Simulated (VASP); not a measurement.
Computed with PBE GGA, VASP's PBE PAW potentials (set 64) (plane waves; VASP).

A VASP calculation is set up with these files.

**INCAR**
```
ALGO  =  Normal
EDIFF  =  1E-6
ENCUT  =  300
GGA  =  PE
ISIF  =  2
ISMEAR  =  0
LASPH  =  .TRUE.
LCHARG  =  .FALSE.
LMAXMIX  =  6
LREAL  =  .FALSE.
LWAVE  =  .FALSE.
NELM  =  100
PREC  =  Accurate
SIGMA  =  0.272
SYSTEM  =  W
```

**POSCAR**
```
W
3.155420
 -0.5000000000   0.5000000000   0.5000000000
  0.5000000000  -0.5000000000   0.5000000000
  0.5000000000   0.5000000000  -0.5000000000
W
1
Direct
  0.0000000000   0.0000000000   0.0000000000
```

KPOINTS:
```
K-points
0
G
19 19 19
0 0 0
```

POTCAR, in this order: W_sv (PBE.64 set). Program: vasp_std.

Output of the run:

**OSZICAR**
```
       N       E                     dE             d eps       ncg     rms          rms(c)
DAV:   1     0.508102733689E+02    0.50810E+02   -0.58180E+03  4980   0.102E+03
DAV:   2    -0.125595013344E+02   -0.63370E+02   -0.61112E+02  5242   0.252E+02
DAV:   3    -0.135525993674E+02   -0.99310E+00   -0.98766E+00  5480   0.331E+01
DAV:   4    -0.135569007166E+02   -0.43013E-02   -0.43011E-02  5251   0.234E+00
DAV:   5    -0.135569297162E+02   -0.29000E-04   -0.28999E-04  5439   0.190E-01    0.212E+01
DAV:   6    -0.130804198031E+02    0.47651E+00   -0.55051E-01  5130   0.989E+00    0.861E+00
DAV:   7    -0.129541628883E+02    0.12626E+00   -0.29735E-01  5346   0.683E+00    0.596E-01
DAV:   8    -0.129500483147E+02    0.41146E-02   -0.34737E-03  5005   0.865E-01    0.730E-02
DAV:   9    -0.129500566442E+02   -0.83294E-05   -0.75681E-05  5535   0.105E-01    0.482E-02
DAV:  10    -0.129500467960E+02    0.98481E-05   -0.12267E-05  5202   0.504E-02    0.784E-03
DAV:  11    -0.129500479601E+02   -0.11641E-05   -0.11597E-07  2795   0.404E-03    0.648E-04
DAV:  12    -0.129500475675E+02    0.39263E-06   -0.10257E-08  2522   0.132E-03
   1 F= -.12950048E+02 E0= -.12942194E+02  d E =-.157075E-01
```

File OUTCAR:
```
------------------------ aborting loop because EDIFF is reached ----------------------------------------
  FORCE on cell =-STRESS in cart. coord.  units (eV):
  Direction    XX          YY          ZZ          XY          YZ          ZX
  --------------------------------------------------------------------------------------
  Total        0.8031463      0.8031463      0.8031463     -0.0000000     -0.0000000     -0.0000000
  in kB       81.9150551     81.9150551     81.9150551     -0.0000000     -0.0000000     -0.0000000
  external PRESSURE =      81.9150551 kB  Pullay stress =       0.0000000 kB
  volume of cell :       15.71
      direct lattice vectors                 reciprocal lattice vectors
    -1.577710000  1.577710000  1.577710000     0.000000000  0.316915022  0.316915022
     1.577710000 -1.577710000  1.577710000     0.316915022  0.000000000  0.316915022
     1.577710000  1.577710000 -1.577710000     0.316915022  0.316915022  0.000000000
 POSITION                                       TOTAL-FORCE (eV/Angst)
 -----------------------------------------------------------------------------------
      0.00000      0.00000      0.00000        -0.000000      0.000000     -0.000000
 -----------------------------------------------------------------------------------
    total drift:                                0.000000      0.000000     -0.000000
  FREE ENERGIE OF THE ION-ELECTRON SYSTEM (eV)
  ---------------------------------------------------
  free  energy   TOTEN  =       -12.9500475675 eV

  energy  without entropy=      -12.9343401128  energy(sigma->0) =      -12.94219384
```
(Selected blocks of OUTCAR.)

At this cut-off the stress carries a Pulay error, which pulls relaxed volumes low.

The structure comes from a computed database's W entry; how it stands against other phases isn't given here. The cell was not relaxed at this level.
